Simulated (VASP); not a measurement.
Level of theory: PBE GGA with D4 dispersion, VASP's PBE PAW potentials (set 64) (plane waves; VASP).

Input for VASP

File KPOINTS:
```
Regular mesh
0
Gamma
 10 10 10
0 0 0
```

INCAR:
```
ALGO = Normal
EDIFF = 1E-7
ENCUT = 520
GGA = PE
ISIF = 2
ISMEAR = 1
IVDW = 13
LASPH = .TRUE.
LCHARG = .FALSE.
LMAXMIX = 6
LREAL = .FALSE.
LWAVE = .FALSE.
NELM = 100
PREC = Accurate
SIGMA = 0.1
SYSTEM = HgSe
```

**POSCAR**
```
HgSe
4.3279220
  0.0000000000   0.7071068561   0.7071068561
  0.7071068561   0.0000000000   0.7071068561
  0.7071068561   0.7071068561   0.0000000000
Hg Se
1 1
Cart
  0.0000000000   0.0000000000   0.0000000000
  0.3535534281   0.3535534281   0.3535534281
```

POTCAR, in this order: Hg Se (PBE.64 set). Program: vasp_std.

Output

OUTCAR:
```
 ion  position               nearest neighbor table
   1  0.000  0.000  0.000-   2 2.65   2 2.65   2 2.65   2 2.65
   2  0.250  0.250  0.250-   1 2.65   1 2.65   1 2.65   1 2.65
  LATTYP: Found a face centered cubic cell.
 ALAT       =     6.1206066378
 Subroutine PRICEL returns:
 Original cell was already a primitive cell.
 Subroutine GETGRP returns: Found 24 space group operations
The static configuration has the point symmetry T_d .
The dynamic configuration has the point symmetry T_d .
 Subroutine INISYM returns: Found 24 space group operations
 Subroutine IBZKPT returns following result:
 Found     47 irreducible k-points:

 Following reciprocal coordinates:
            Coordinates               Weight
  0.000000  0.000000  0.000000      1.000000
  0.100000  0.000000  0.000000      8.000000
  0.200000  0.000000  0.000000      8.000000
  0.300000  0.000000  0.000000      8.000000
  0.400000  0.000000  0.000000      8.000000
  0.500000  0.000000  0.000000      4.000000
  0.100000  0.100000  0.000000      6.000000
  0.200000  0.100000  0.000000     24.000000
  0.300000  0.100000  0.000000     24.000000
  0.400000  0.100000  0.000000     24.000000
  0.500000  0.100000  0.000000     24.000000
 -0.400000  0.100000  0.000000     24.000000
 -0.300000  0.100000  0.000000     24.000000
 -0.200000  0.100000  0.000000     24.000000
 -0.100000  0.100000  0.000000     12.000000
  0.200000  0.200000  0.000000      6.000000
  0.300000  0.200000  0.000000     24.000000
  0.400000  0.200000  0.000000     24.000000
  0.500000  0.200000  0.000000     24.000000
 -0.400000  0.200000  0.000000     24.000000
 -0.300000  0.200000  0.000000     24.000000
 -0.200000  0.200000  0.000000     12.000000
  0.300000  0.300000  0.000000      6.000000
  0.400000  0.300000  0.000000     24.000000
  0.500000  0.300000  0.000000     24.000000
 -0.400000  0.300000  0.000000     24.000000
 -0.300000  0.300000  0.000000     12.000000
  0.400000  0.400000  0.000000      6.000000
  0.500000  0.400000  0.000000     24.000000
 -0.400000  0.400000  0.000000     12.000000
  0.500000  0.500000  0.000000      3.000000
  0.300000  0.200000  0.100000     24.000000
  0.400000  0.200000  0.100000     48.000000
  0.500000  0.200000  0.100000     48.000000
 -0.400000  0.200000  0.100000     24.000000
  0.400000  0.300000  0.100000     24.000000
  0.500000  0.300000  0.100000     48.000000
 -0.400000  0.300000  0.100000     48.000000
 -0.300000  0.300000  0.100000     48.000000
 -0.200000  0.300000  0.100000     24.000000
   k-points           NKPTS =     47   k-points in BZ     NKDIM =     47   number of bands    NBANDS=     13
   number of dos      NEDOS =    301   number of ions     NIONS =      2
   total plane-waves  NPLWV =  32768
   dimension x,y,z NGX =    32 NGY =   32 NGZ =   32
   dimension x,y,z NGXF=    64 NGYF=   64 NGZF=   64
   ions per type =               1   1
   PREC   = accura    normal or accurate (medium, high low for compatibility)
   ISTART =      0    job   : 0-new  1-cont  2-samecut
   ICHARG =      2    charge: 1-file 2-atom 10-const
   ISPIN  =      1    spin polarized calculation?
   LNONCOLLINEAR =      F non collinear calculations
   LSORBIT =      F    spin-orbit coupling
   INIWAV =      1    electr: 0-lowe 1-rand  2-diag
   ENCUT  =  520.0 eV  38.22 Ry    6.18 a.u.   8.05  8.05  8.05*2*pi/ulx,y,z
   NELM   =    100;   NELMIN=  2; NELMDL= -5     # of ELM steps
   EDIFF  = 0.1E-06   stopping-criterion for ELM
   LREAL  =      F    real-space projection
   NLSPLINE    = F    spline interpolate recip. space projectors
   LMAXMIX     =    6 max onsite mixed and CHGCAR
...
```

File OSZICAR:
```
       N       E                     dE             d eps       ncg     rms          rms(c)
DAV:   1     0.113260837089E+03    0.11326E+03   -0.85720E+03  1222   0.123E+03
DAV:   2     0.352132361436E+00   -0.11291E+03   -0.10730E+03  1367   0.279E+02
DAV:   3    -0.432453915033E+01   -0.46767E+01   -0.46519E+01  1452   0.590E+01
DAV:   4    -0.434907274543E+01   -0.24534E-01   -0.24529E-01  1332   0.438E+00
DAV:   5    -0.434921049962E+01   -0.13775E-03   -0.13775E-03  1457   0.310E-01    0.805E+00
DAV:   6    -0.405326813151E+01    0.29594E+00   -0.62013E-01  1789   0.122E+01    0.618E+00
DAV:   7    -0.404312277344E+01    0.10145E-01   -0.13561E-01  1297   0.307E+00    0.271E+00
DAV:   8    -0.404231236501E+01    0.81041E-03   -0.17285E-02  1277   0.192E+00    0.228E-01
DAV:   9    -0.404213210061E+01    0.18026E-03   -0.22596E-03  1452   0.764E-01    0.919E-02
DAV:  10    -0.404213293733E+01   -0.83672E-06   -0.20436E-04  1287   0.214E-01    0.325E-02
DAV:  11    -0.404214911396E+01   -0.16177E-04   -0.53103E-05  1267   0.848E-02    0.151E-02
DAV:  12    -0.404214692101E+01    0.21929E-05   -0.13342E-05  1412   0.583E-02    0.534E-03
DAV:  13    -0.404214721033E+01   -0.28932E-06   -0.16133E-06  1262   0.844E-03    0.262E-03
DAV:  14    -0.404214712871E+01    0.81620E-07   -0.17995E-07  1094   0.516E-03
   1 F= -.47233898E+01 E0= -.47234585E+01  d E =0.206281E-03
```

File OUTCAR:
```
------------------------ aborting loop because EDIFF is reached ----------------------------------------
  Edisp (eV):   -0.68124
  FORCE on cell =-STRESS in cart. coord.  units (eV):
  Direction    XX          YY          ZZ          XY          YZ          ZX
  --------------------------------------------------------------------------------------
  Total       0.56847     0.56847     0.56847     0.00000     0.00000     0.00000
  in kB      15.88891    15.88891    15.88891     0.00000     0.00000     0.00000
  external pressure =       15.89 kB  Pullay stress =        0.00 kB
  volume of cell :       57.32
      direct lattice vectors                 reciprocal lattice vectors
     0.000000000  3.060303319  3.060303319    -0.163382498  0.163382498  0.163382498
     3.060303319  0.000000000  3.060303319     0.163382498 -0.163382498  0.163382498
     3.060303319  3.060303319  0.000000000     0.163382498  0.163382498 -0.163382498
  FREE ENERGIE OF THE ION-ELECTRON SYSTEM (eV)
  ---------------------------------------------------
  free  energy   TOTEN  =        -4.7233897707 eV

  energy  without entropy=       -4.7235960517  energy(sigma->0) =       -4.72345853
```
(Selected blocks of OUTCAR.)

The compound is HgSe in the zinc blende structure. This cell is one point of a volume scan, at 0.97 of the reference volume.
